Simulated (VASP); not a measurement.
Here is a VASP 6.6.1 calculation.

INCAR

```
PREC     = Normal         # precision mode
ENCUT    = 520            # plane-wave cutoff, eV
EDIFF    = 1E-4           # SCF threshold, eV
ISMEAR   = 0              # smearing method
SIGMA    = 0.15           # smearing width, eV
LREAL    = F              # projectors in reciprocal space
LASPH    = T              # aspherical terms in the spheres
NELM     = 60             # most SCF steps
ALGO     = Fast           # electronic algorithm
ISIF     = 3              # what is computed and relaxed
LWAVE    = F              # write WAVECAR
LCHARG   = F              # write CHGCAR
GGA      = PE             # functional
IBRION   = 2              # ionic algorithm
NSW      = 24             # ionic steps
EDIFFG   = -0.08          # ionic threshold
```

KPOINTS

```
Automatic mesh
0
Gamma
  5 5 5
```

The input POSCAR:

```
Cd2CuO3
1.0
   -1.5750000000      2.6000000000      5.1250000000
    1.5750000000     -2.6000000000      5.1250000000
    1.5750000000      2.6000000000     -5.1250000000
Cd Cu O
2 1 3
Direct
    0.3330000000      0.3330000000      0.0000000000
    0.6670000000      0.6670000000      0.0000000000
    0.0000000000      0.0000000000      0.0000000000
    0.1450000000      0.6450000000      0.5000000000
    0.8550000000      0.3550000000      0.5000000000
    0.5000000000      0.0000000000      0.5000000000
```

Potentials or basis: VASP PAW PBE potentials, release 64 (Cd, Cu, O).

The run is started by

```console
$ cat potpaw_PBE.64/Cd/POTCAR potpaw_PBE.64/Cu/POTCAR potpaw_PBE.64/O/POTCAR > POTCAR
$ mpirun -np 1 vasp_std > vasp.out
```

(1) What does it give for the relaxed volume?

(2) Predict the space group after relaxing (to 0.05 Å).

(3) Estimate the band gap on the k mesh.

Results:

(1) 12.32 Å³/atom.

(2) Immm (No. 71).

(3) none (metal or under the smearing width).

Caveat: the k mesh is coarse (spacing up to 0.47 Å⁻¹), so the values aren't converged; an odd number of electrons without spin polarisation forces a metal; a magnetic or distorted state may lie lower; the run has no spin polarisation; semilocal functionals often make such compounds metallic where correlation or magnetic order opens a gap, which also shifts bond lengths.

Time and hardware: the PBE cell relaxation behind this (6 atoms in its input) took 5.8 min of wall time on one MPI rank of Intel Xeon Platinum 8488C (Sapphire Rapids). The host was shared with other jobs, which can slow a run.
